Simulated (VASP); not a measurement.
Method: PBEsol GGA, VASP's PBE PAW potentials (set 64) (plane waves; VASP).

Input for VASP

File KPOINTS:
```
Automatic mesh
0
gamma
  2 2 2
```

INCAR:
```
ENCUT  =  300   # plane-wave cut-off (eV)
GGA  =  PS   # PBEsol
ISIF  =  2   # forces and stress, cell fixed
NELM  =  100
LREAL  =  .False.
LASPH  =  .True.
LMAXMIX  =  4
ALGO  =  Normal   # blocked Davidson
ISMEAR  =  -1   # Fermi-Dirac
LCHARG  =  .False.
SYSTEM  =  GeP3
LWAVE  =  .False.
EDIFF  =  1E-6
PREC  =  Accurate
SIGMA  =  0.136   # width (eV)
```

File POSCAR:
```
GeP3
8.2433120
  0.4330128473   0.2500000000   0.4228090602
 -0.4330128473   0.2500000000   0.4228090602
  0.0000000000  -0.5000000000   0.4228090602
Ge P
2 6
Cart
  0.0000000000  -0.0000000000   0.9342346714
  0.0000000000   0.0000000000   0.3341925093
 -0.0000000000  -0.2605425000   0.4875580397
  0.0000000000   0.2605425000   0.7808691410
  0.2256364995   0.1302712500   0.4875580397
 -0.2256364995  -0.1302712500   0.7808691410
 -0.2256364995   0.1302712500   0.4875580397
  0.2256364995  -0.1302712500   0.7808691410
```

POTCAR, in this order: Ge_d P (PBE.64 set). Program: vasp_std.

At this cut-off the stress carries a Pulay error, which pulls relaxed volumes low. Gaps are read on the run's mesh, which can miss a band edge.

Q: Estimate the energy per atom (σ→0), pressure, band gap (on the k-mesh).

A: 
| Property | Result |
|---|---|
| energy per atom (σ→0) | -517.5 kJ/mol-atom |
| band gap (on the k-mesh) | none (metal, semimetal or under 0.01 eV) |
| pressure | -3.17 GPa |

File OSZICAR:
```
...
DAV:  19    -0.430077014992E+02   -0.11308E-04   -0.11174E-04   172   0.104E-03    0.130E-03
DAV:  20    -0.430077089149E+02   -0.74157E-05   -0.73503E-05   170   0.482E-04    0.138E-03
DAV:  21    -0.430077136404E+02   -0.47255E-05   -0.47072E-05   166   0.472E-04    0.139E-03
DAV:  22    -0.430077166197E+02   -0.29793E-05   -0.29693E-05   166   0.495E-04    0.141E-03
DAV:  23    -0.430077185553E+02   -0.19356E-05   -0.19317E-05   166   0.606E-04    0.145E-03
DAV:  24    -0.430077197849E+02   -0.12295E-05   -0.12301E-05   166   0.443E-04    0.145E-03
DAV:  25    -0.430077205624E+02   -0.77755E-06   -0.77781E-06   166   0.233E-04
   1 F= -.43007721E+02 E0= -.42906762E+02  d E =-.201916E+00
```

The structure comes from a computed database's GeP3 entry (R-3m); how it stands against other phases isn't given here. The cell was not relaxed at this level. The k-mesh is coarse (spacing up to 0.59 per Å, 2π included), so the numbers may not be converged in it. The run is one of a series of settings (KPOINTS 2×2×2 Γ-centred mesh against the base run), some of them coarse on purpose. VASP warned that the highest band is occupied, so more bands are needed.
